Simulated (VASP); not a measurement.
# Adsorption sites of N on Au(111), part 7 of 8

Where does N sit on Au(111), and how strongly does it bind?

VASP 6.6.1, plane waves and PAW; the level of theory is named at each step.

So far. Step 11 (Potential and states with the adsorbate, site bridge): The vacuum level lies 5.79 eV above the Fermi level at the upper face; the two faces differ by 0.50 eV, the step that the slab's dipole of 0.080 e·Å makes.

### Step 12. Relaxing the adsorbate, site fcc

Level of this step: PBEsol; plane waves and PAW (Au, N) (VASP).

File INCAR:

```
SYSTEM = Au12N
PREC = Normal
ENCUT = 440
EDIFF = 1E-05
NELM = 120
ISMEAR = 1
SIGMA = 0.15
LREAL = Auto
ALGO = Fast
GGA = PS
NBANDS = 84
LASPH = .TRUE.
LORBIT = 11
LWAVE = .FALSE.
LCHARG = .FALSE.
KPAR = 4
IBRION = 2
NSW = 50
ISIF = 2
EDIFFG = -0.03
POTIM = 0.4
MAXMIX = 40
IDIPOL = 3
LDIPOL = .TRUE.
DIPOL = 0.5 0.5 0.516
```

File POSCAR:

```
Au12N
1.0
    5.7719334496      0.0000000000      0.0000000000
    2.8859667248      4.9986409963      0.0000000000
    0.0000000000      0.0000000000     19.7127639270
Au N
12 1
Selective dynamics
Direct
    0.1666666700      0.1666666700      0.3804641500  F F F
    0.6666666700      0.1666666700      0.3804641500  F F F
    0.1666666700      0.6666666700      0.3804641500  F F F
    0.6666666700      0.6666666700      0.3804641500  F F F
    0.8333333300      0.3333333300      0.5022012800  T T T
    0.3333333300      0.3333333300      0.5022012800  T T T
    0.8333333300      0.8333333300      0.5022012800  T T T
    0.3333333300      0.8333333300      0.5022012800  T T T
    0.0000000000      0.0000000000      0.6236963700  T T T
    0.5000000000      0.0000000000      0.6236963700  T T T
    0.0000000000      0.5000000000      0.6236963700  T T T
    0.5000000000      0.5000000000      0.6236963700  T T T
    0.1666666700      0.1666666700      0.6820342000  T T T
```

File KPOINTS:

```
Automatic mesh
0
Gamma
6 6 1
0 0 0
```

PAW data sets: Au and N (PBE family, release 64).

Started as:

```sh
$ mpirun -np 4 vasp_std
```

The program printed:

```text
[... set-up lines as in an earlier step ...]
 entering main loop
       N       E                     dE             d eps       ncg     rms          rms(c)
DAV:   1     0.880938461726E+03    0.88094E+03   -0.56121E+04  1176   0.122E+03
DAV:   2     0.404449655231E+01   -0.87689E+03   -0.81671E+03  1388   0.272E+02
DAV:   3    -0.543884793474E+02   -0.58433E+02   -0.56276E+02  1348   0.652E+01
DAV:   4    -0.561358982955E+02   -0.17474E+01   -0.17305E+01  1368   0.117E+01
[...]
RMM:  19    -0.496371188061E+02   -0.11092E-04   -0.66369E-06   666   0.597E-03    0.390E-03
RMM:  20    -0.496371395035E+02   -0.20697E-04   -0.14763E-05   718   0.706E-03    0.238E-03
RMM:  21    -0.496371412968E+02   -0.17932E-05   -0.20289E-06   470   0.362E-03
   1 F= -.49637141E+02 E0= -.49638850E+02  d E =-.496371E+02
[... from here on, the cycles between the ionic steps are left out ...]
   2 F= -.49738084E+02 E0= -.49739700E+02  d E =-.100943E+00
   3 F= -.49744676E+02 E0= -.49746214E+02  d E =-.107534E+00
   5 F= -.49806347E+02 E0= -.49807189E+02  d E =-.616718E-01
   7 F= -.49813113E+02 E0= -.49814000E+02  d E =-.601399E-02
   9 F= -.49815765E+02 E0= -.49816627E+02  d E =-.866565E-02
  11 F= -.49821054E+02 E0= -.49821850E+02  d E =-.528925E-02
  13 F= -.49821342E+02 E0= -.49822151E+02  d E =-.557716E-02
  15 F= -.49821919E+02 E0= -.49822774E+02  d E =-.559760E-03
  17 F= -.49822384E+02 E0= -.49823463E+02  d E =-.102565E-02
  19 F= -.49822573E+02 E0= -.49823612E+02  d E =-.121429E-02
  21 F= -.49822612E+02 E0= -.49823640E+02  d E =-.125310E-02
  23 F= -.49822997E+02 E0= -.49824079E+02  d E =-.370861E-03
  25 F= -.49822995E+02 E0= -.49824102E+02  d E =-.368562E-03
  27 F= -.49823018E+02 E0= -.49824116E+02  d E =-.391811E-03
  28 F= -.49823022E+02 E0= -.49824118E+02  d E =-.396076E-03
[...]
reached required accuracy - stopping structural energy minimisation
```

Run time: 12 min. Hardware: 4 MPI ranks of Intel Xeon Platinum 8259CL at 2.50GHz (Skylake/Cascade Lake), shared host; peak memory 1.8 GiB.

From OUTCAR (step 12):

```text
  Total       -8.3278009     -8.3278009     -0.2208973      0.0000000      0.0000000      0.0000000
  in kB      -23.4595747    -23.4595747     -0.6222719      0.0000000      0.0000000      0.0000000
  external PRESSURE =     -15.8471404 kB  Pullay stress =       0.0000000 kB

 POSITION                                       TOTAL-FORCE (eV/Angst)
 -----------------------------------------------------------------------------------
      1.44298      0.83311      7.50000        -0.000000      0.000000      0.039253
      4.32895      0.83311      7.50000        -0.000000     -0.053271      0.025058
      2.88597      3.33243      7.50000        -0.046134      0.026636      0.025058
      5.77193      3.33243      7.50000         0.046134      0.026636      0.025058
      5.77795      1.66274      9.87930         0.019813     -0.011439     -0.018258
      2.87995      1.66274      9.87930        -0.019813     -0.011439     -0.018258
      7.21492      4.16553      9.95501        -0.000000      0.000000      0.009981
      4.32895      4.17249      9.87930        -0.000000      0.022878     -0.018258
      8.59491      4.96227     12.33349        -0.008870     -0.005121     -0.022733
      5.83492      4.96227     12.33349         0.008870     -0.005121     -0.022733
      7.21492      2.57206     12.33349        -0.000000      0.010242     -0.022733
      4.32895      2.49932     12.14879        -0.000000      0.000000     -0.024709
      1.44298      0.83311     13.35504        -0.000000      0.000000      0.023274
 -----------------------------------------------------------------------------------
    total drift:                                0.000111      0.000064      0.100016

  FREE ENERGIE OF THE ION-ELECTRON SYSTEM (eV)
  ---------------------------------------------------
  free  energy   TOTEN  =       -49.8230223999 eV

  energy  without entropy=      -49.8263077110  energy(sigma->0) =      -49.82411750

[... 3 parts as in an earlier step ...]

[... 1 further part left out ...]
[key lines of the parts left out:]
E-fermi :  -0.0624
```

The steps of the relaxation (22 of 28):

| step | energy less that of the first step (eV) | largest force (eV/Å) |
| --- | --- | --- |
| 1 | 0.0000 | 1.1176 |
| 2 | -0.1009 | 0.7343 |
| 4 | -0.1500 | 0.4945 |
| 5 | -0.1692 | 0.2734 |
| 6 | -0.1700 | 0.2761 |
| 7 | -0.1760 | 0.1839 |
| 9 | -0.1786 | 0.2322 |
| 10 | -0.1819 | 0.1510 |
| 11 | -0.1839 | 0.1173 |
| 13 | -0.1842 | 0.1053 |
| 14 | -0.1842 | 0.0974 |
| 15 | -0.1848 | 0.0653 |
| 16 | -0.1853 | 0.0413 |
| 18 | -0.1855 | 0.0559 |
| 19 | -0.1854 | 0.0692 |
| 20 | -0.1855 | 0.0567 |
| 22 | -0.1855 | 0.0585 |
| 23 | -0.1859 | 0.0378 |
| 24 | -0.1859 | 0.0347 |
| 25 | -0.1859 | 0.0459 |
| 27 | -0.1859 | 0.0322 |
| 28 | -0.1859 | 0.0293 |

The atoms that moved most (Å):

| atom | dx | dy | dz | length |
| --- | --- | --- | --- | --- |
| Au12 | 0.000 | 0.000 | -0.146 | 0.146 |
| N13 | 0.000 | 0.000 | -0.090 | 0.090 |
| Au11 | 0.000 | 0.073 | 0.039 | 0.082 |
| Au10 | 0.063 | -0.036 | 0.039 | 0.082 |
| Au9 | -0.063 | -0.036 | 0.039 | 0.082 |
| Au7 | 0.000 | 0.000 | 0.055 | 0.055 |
| Au6 | -0.006 | -0.003 | -0.020 | 0.022 |
| Au8 | 0.000 | 0.007 | -0.020 | 0.022 |

Final coordinates:

```xyz
13
Lattice="5.7719 0.0000 0.0000 2.8860 4.9986 0.0000 0.0000 0.0000 19.7128" Properties=species:S:1:pos:R:3
Au    1.4430    0.8331    7.5000
Au    4.3290    0.8331    7.5000
Au    2.8860    3.3324    7.5000
Au    5.7719    3.3324    7.5000
Au    5.7780    1.6627    9.8793
Au    2.8799    1.6627    9.8793
Au    7.2149    4.1655    9.9550
Au    4.3290    4.1725    9.8793
Au   -0.0630   -0.0364   12.3335
Au    2.9490   -0.0364   12.3335
Au    1.4430    2.5721   12.3335
Au    4.3290    2.4993   12.1488
N     1.4430    0.8331   13.3550
```

The run ended after 28 ionic steps, 0.186 eV below its first step, once the forces on the free atoms met EDIFFG = -0.03.

### Step 13. Potential and states with the adsorbate, site fcc

File INCAR:

```
SYSTEM = Au12N
PREC = Normal
ENCUT = 440
EDIFF = 1E-06
NELM = 120
ISMEAR = 1
SIGMA = 0.15
LREAL = Auto
ALGO = Fast
GGA = PS
NBANDS = 84
LASPH = .TRUE.
LORBIT = 11
LWAVE = .FALSE.
LCHARG = .FALSE.
KPAR = 4
IDIPOL = 3
LDIPOL = .TRUE.
DIPOL = 0.5 0.5 0.515
LVHAR = .TRUE.
LVACPOTAV = .TRUE.
NEDOS = 1500
```

File POSCAR:

```
Au12N
1.0
    5.7719334496      0.0000000000      0.0000000000
    2.8859667248      4.9986409963      0.0000000000
    0.0000000000      0.0000000000     19.7127639270
Au N
12 1
Selective dynamics
Direct
    0.1666666700      0.1666666700      0.3804641500  F F F
    0.6666666700      0.1666666700      0.3804641500  F F F
    0.1666666700      0.6666666700      0.3804641500  F F F
    0.6666666700      0.6666666700      0.3804641500  F F F
    0.8347243245      0.3326378328      0.5011627139  T T T
    0.3326378328      0.3326378328      0.5011627139  T T T
    0.8333333300      0.8333333300      0.5050031415  T T T
    0.3326378328      0.8347243245      0.5011627139  T T T
    0.9927243884      0.9927243884      0.6256600547  T T T
    0.5145512232      0.9927243884      0.6256600547  T T T
    0.9927243884      0.5145512232      0.6256600547  T T T
    0.5000000000      0.5000000000      0.6162907401  T T T
    0.1666666700      0.1666666700      0.6774818016  T T T
```

KPOINTS is that of step 12.

Started as:

```sh
$ mpirun -np 4 vasp_std
```

The program printed:

```text
[... set-up lines as in an earlier step ...]
 entering main loop
       N       E                     dE             d eps       ncg     rms          rms(c)
DAV:   1     0.881525640958E+03    0.88153E+03   -0.56147E+04  1176   0.122E+03
DAV:   2     0.220895252177E+01   -0.87932E+03   -0.81609E+03  1392   0.273E+02
DAV:   3    -0.548199839994E+02   -0.57029E+02   -0.55185E+02  1356   0.654E+01
DAV:   4    -0.563641216437E+02   -0.15441E+01   -0.15350E+01  1368   0.113E+01
[...]
RMM:  20    -0.498230216890E+02   -0.85209E-05   -0.57679E-06  1037   0.490E-03    0.250E-03
RMM:  21    -0.498230230426E+02   -0.13535E-05   -0.19213E-06   914   0.281E-03    0.114E-03
RMM:  22    -0.498230232607E+02   -0.21809E-06   -0.50674E-07   735   0.157E-03
 [... a notice as in an earlier step ...]

   1 F= -.49823023E+02 E0= -.49824116E+02  d E =0.327707E-02
```

Elapsed: 91 s, on 4 MPI ranks; peak memory 1.6 GiB.

From OUTCAR (step 13):

```text
  Total       -8.3295756     -8.3295756     -0.2198348      0.0000000      0.0000000      0.0000000
  in kB      -23.4645741    -23.4645741     -0.6192789      0.0000000      0.0000000      0.0000000
  external PRESSURE =     -15.8494757 kB  Pullay stress =       0.0000000 kB

 POSITION                                       TOTAL-FORCE (eV/Angst)
 -----------------------------------------------------------------------------------
      1.44298      0.83311      7.50000         0.000000      0.000000      0.038874
      4.32895      0.83311      7.50000        -0.000000     -0.053300      0.024635
      2.88597      3.33243      7.50000        -0.046159      0.026650      0.024635
      5.77193      3.33243      7.50000         0.046159      0.026650      0.024635
      5.77795      1.66274      9.87930         0.020008     -0.011551     -0.016837
      2.87995      1.66274      9.87930        -0.020008     -0.011551     -0.016837
      7.21492      4.16553      9.95501         0.000000      0.000000      0.008901
      4.32895      4.17249      9.87930         0.000000      0.023103     -0.016837
      8.59491      4.96227     12.33349        -0.010229     -0.005906     -0.023281
      5.83492      4.96227     12.33349         0.010229     -0.005906     -0.023281
      7.21492      2.57206     12.33349         0.000000      0.011812     -0.023281
      4.32895      2.49932     12.14879         0.000000      0.000000     -0.024771
      1.44298      0.83311     13.35504         0.000000      0.000000      0.023446
 -----------------------------------------------------------------------------------
    total drift:                                0.000111      0.000064      0.105770

  FREE ENERGIE OF THE ION-ELECTRON SYSTEM (eV)
  ---------------------------------------------------
  free  energy   TOTEN  =       -49.8230232607 eV

  energy  without entropy=      -49.8263003301  energy(sigma->0) =      -49.82411562

[... 2 parts as in an earlier step ...]

[... 1 further part left out ...]
[key lines of the parts left out:]
E-fermi :  -0.0619
```

The map of layer states is cut here 0.5 eV above the Fermi level, so it leaves out the states above that.

At the end the adsorbate's closest contact with the slab is N-Au at 2.02 Å, 1.74 Å to the side of the slab's atom, and its lowest atom lies 1.02 Å above the highest atom of the slab.

The vacuum level lies 5.78 eV above the Fermi level at the upper face; the two faces differ by 0.49 eV, the step that the slab's dipole of 0.078 e·Å makes.

VASP counts the dipole in electrons times Å, so a positive number points the physical dipole along −c.

The program found no field-free point at its default tolerance, but its printed level agrees with the flat part of the planar average.

On this mesh the fine structure of the density of states is sampling noise, and high empty states may be cut by the number of bands.

### Step 14. Relaxing the adsorbate, site hcp

File INCAR:

```
SYSTEM = Au12N
PREC = Normal
ENCUT = 440
EDIFF = 1E-05
NELM = 120
ISMEAR = 1
SIGMA = 0.15
LREAL = Auto
ALGO = Fast
GGA = PS
NBANDS = 84
LASPH = .TRUE.
LORBIT = 11
LWAVE = .FALSE.
LCHARG = .FALSE.
KPAR = 4
IBRION = 2
NSW = 50
ISIF = 2
EDIFFG = -0.03
POTIM = 0.4
MAXMIX = 40
IDIPOL = 3
LDIPOL = .TRUE.
DIPOL = 0.5 0.5 0.516
```

File POSCAR:

```
Au12N
1.0
    5.7719334496      0.0000000000      0.0000000000
    2.8859667248      4.9986409963      0.0000000000
    0.0000000000      0.0000000000     19.7127639270
Au N
12 1
Selective dynamics
Direct
    0.1666666700      0.1666666700      0.3804641500  F F F
    0.6666666700      0.1666666700      0.3804641500  F F F
    0.1666666700      0.6666666700      0.3804641500  F F F
    0.6666666700      0.6666666700      0.3804641500  F F F
    0.8333333300      0.3333333300      0.5022012800  T T T
    0.3333333300      0.3333333300      0.5022012800  T T T
    0.8333333300      0.8333333300      0.5022012800  T T T
    0.3333333300      0.8333333300      0.5022012800  T T T
    0.0000000000      0.0000000000      0.6236963700  T T T
    0.5000000000      0.0000000000      0.6236963700  T T T
    0.0000000000      0.5000000000      0.6236963700  T T T
    0.5000000000      0.5000000000      0.6236963700  T T T
    0.3333333300      0.3333333300      0.6820342000  T T T
```

KPOINTS is that of step 13.

Started as:

```sh
$ mpirun -np 4 vasp_std
```

The program printed:

```text
[... set-up lines as in an earlier step ...]
 entering main loop
       N       E                     dE             d eps       ncg     rms          rms(c)
DAV:   1     0.881350771317E+03    0.88135E+03   -0.56130E+04  1176   0.122E+03
DAV:   2     0.146811031178E+01   -0.87988E+03   -0.81356E+03  1392   0.273E+02
DAV:   3    -0.541858798955E+02   -0.55654E+02   -0.53757E+02  1340   0.650E+01
DAV:   4    -0.558315605991E+02   -0.16457E+01   -0.16346E+01  1372   0.115E+01
[...]
RMM:  19    -0.494019117629E+02   -0.32422E-04   -0.15465E-05   732   0.829E-03    0.322E-03
RMM:  20    -0.494019228737E+02   -0.11111E-04   -0.64661E-06   605   0.511E-03    0.215E-03
RMM:  21    -0.494019246370E+02   -0.17633E-05   -0.15884E-06   400   0.319E-03
   1 F= -.49401925E+02 E0= -.49405478E+02  d E =-.494019E+02
[... from here on, the cycles between the ionic steps are left out ...]
   2 F= -.49481838E+02 E0= -.49485000E+02  d E =-.799133E-01
   3 F= -.49485559E+02 E0= -.49488590E+02  d E =-.836344E-01
   5 F= -.49531022E+02 E0= -.49532619E+02  d E =-.454628E-01
   7 F= -.49538515E+02 E0= -.49540486E+02  d E =-.204499E-02
   9 F= -.49540279E+02 E0= -.49542274E+02  d E =-.172255E-02
  11 F= -.49540935E+02 E0= -.49542957E+02  d E =-.237931E-02
  13 F= -.49541814E+02 E0= -.49543888E+02  d E =-.454249E-03
  15 F= -.49542074E+02 E0= -.49544163E+02  d E =-.714401E-03
  17 F= -.49542048E+02 E0= -.49544200E+02  d E =-.688309E-03
  19 F= -.49542179E+02 E0= -.49544317E+02  d E =-.819669E-03
  21 F= -.49542235E+02 E0= -.49544367E+02  d E =-.874980E-03
  23 F= -.49542854E+02 E0= -.49544975E+02  d E =-.595702E-03
  25 F= -.49543284E+02 E0= -.49545391E+02  d E =-.102576E-02
  26 F= -.49543519E+02 E0= -.49545614E+02  d E =-.234895E-03
  27 F= -.49543794E+02 E0= -.49545863E+02  d E =-.510143E-03
[...]
reached required accuracy - stopping structural energy minimisation
```

Wall time 12 min (4 MPI ranks); peak memory 1.8 GiB; 48 min of CPU time.

From OUTCAR (step 14):

```text
  Total       -8.7812127     -8.7812127     -0.0272105      0.0000000      0.0000000      0.0000000
  in kB      -24.7368444    -24.7368444     -0.0766524      0.0000000      0.0000000      0.0000000
  external PRESSURE =     -16.5167804 kB  Pullay stress =       0.0000000 kB

 POSITION                                       TOTAL-FORCE (eV/Angst)
 -----------------------------------------------------------------------------------
      1.44298      0.83311      7.50000        -0.071985     -0.041561      0.037149
      4.32895      0.83311      7.50000         0.071985     -0.041561      0.037149
      2.88597      3.33243      7.50000        -0.000000      0.083122      0.037149
      5.77193      3.33243      7.50000         0.000000     -0.000000     -0.058057
      5.77193      1.67662      9.89405        -0.000000      0.014889      0.001958
      2.88597      1.66621      9.89062         0.000000     -0.000000      0.000141
      7.20590      4.16033      9.89405        -0.012894     -0.007444      0.001958
      4.33796      4.16033      9.89405         0.012894     -0.007444      0.001958
      0.00000      0.00000     12.19079        -0.000000     -0.000000     -0.028661
      5.77193      4.92436     12.34438        -0.000000      0.013011     -0.006300
      7.15059      2.53646     12.34438         0.011267     -0.006505     -0.006300
      4.39328      2.53646     12.34438        -0.011267     -0.006505     -0.006300
      2.88597      1.66621     13.37351         0.000000     -0.000000     -0.011845
 -----------------------------------------------------------------------------------
    total drift:                                0.000031      0.000018      0.151651

  FREE ENERGIE OF THE ION-ELECTRON SYSTEM (eV)
  ---------------------------------------------------
  free  energy   TOTEN  =       -49.5437939022 eV

  energy  without entropy=      -49.5500007770  energy(sigma->0) =      -49.54586286

[... 3 parts as in an earlier step ...]

[... 1 further part left out ...]
[key lines of the parts left out:]
E-fermi :  -0.0578
```

Step by step (22 of 27):

| step | energy less that of the first step (eV) | largest force (eV/Å) |
| --- | --- | --- |
| 1 | 0.0000 | 1.0468 |
| 2 | -0.0799 | 0.5942 |
| 3 | -0.0836 | 0.7642 |
| 5 | -0.1291 | 0.2296 |
| 6 | -0.1345 | 0.1601 |
| 7 | -0.1366 | 0.0882 |
| 8 | -0.1366 | 0.0813 |
| 10 | -0.1386 | 0.0760 |
| 11 | -0.1390 | 0.0887 |
| 12 | -0.1394 | 0.1062 |
| 13 | -0.1399 | 0.1065 |
| 15 | -0.1401 | 0.1050 |
| 16 | -0.1403 | 0.1084 |
| 17 | -0.1401 | 0.1125 |
| 18 | -0.1404 | 0.1055 |
| 20 | -0.1403 | 0.1059 |
| 21 | -0.1403 | 0.1100 |
| 22 | -0.1403 | 0.1079 |
| 23 | -0.1409 | 0.0696 |
| 25 | -0.1414 | 0.0592 |
| 26 | -0.1416 | 0.0517 |
| 27 | -0.1419 | 0.0287 |

The atoms that moved most (Å):

| atom | dx | dy | dz | length |
| --- | --- | --- | --- | --- |
| Au9 | 0.000 | 0.000 | -0.104 | 0.104 |
| Au10 | 0.000 | -0.074 | 0.050 | 0.089 |
| Au11 | -0.064 | 0.037 | 0.050 | 0.089 |
| Au12 | 0.064 | 0.037 | 0.050 | 0.089 |
| N13 | 0.000 | 0.000 | -0.071 | 0.071 |
| Au5 | 0.000 | 0.010 | -0.006 | 0.012 |
| Au8 | 0.009 | -0.005 | -0.006 | 0.012 |
| Au7 | -0.009 | -0.005 | -0.006 | 0.012 |

The relaxed structure:

```
Au N
1.0
     5.77193    0.00000    0.00000
     2.88597    4.99864    0.00000
     0.00000    0.00000   19.71276
Au N
12 1
Direct
  0.16667 0.16667 0.38046
  0.66667 0.16667 0.38046
  0.16667 0.66667 0.38046
  0.66667 0.66667 0.38046
  0.83229 0.33542 0.50191
  0.33333 0.33333 0.50174
  0.83229 0.83229 0.50191
  0.33542 0.83229 0.50191
  0.00000 0.00000 0.61842
  0.50743 0.98514 0.62621
  0.98514 0.50743 0.62621
  0.50743 0.50743 0.62621
  0.33333 0.33333 0.67842
```

The run ended after 27 ionic steps, 0.142 eV below its first step, once the forces on the free atoms met EDIFFG = -0.03.

(Continued in part 8 of 8.)

[Lines on the potential files, build, host, timing and source positions are cut from VASP's logs without a mark.]

[Logs are printed without paths, hosts, clocks, repeated set-up lines and the standing remarks that a program may print on its own settings, such as how far it seeks lower states.]

[Hosts, paths, dates, database ids (printed as entryN), source tags and the programs' standing remarks are cut or masked in the printed files.]

[Runs that stopped without an error message from VASP are left out.]

[In band tables of VASP the shares of atoms and orbitals are scaled to a sum of 1 inside the atoms' spheres.]
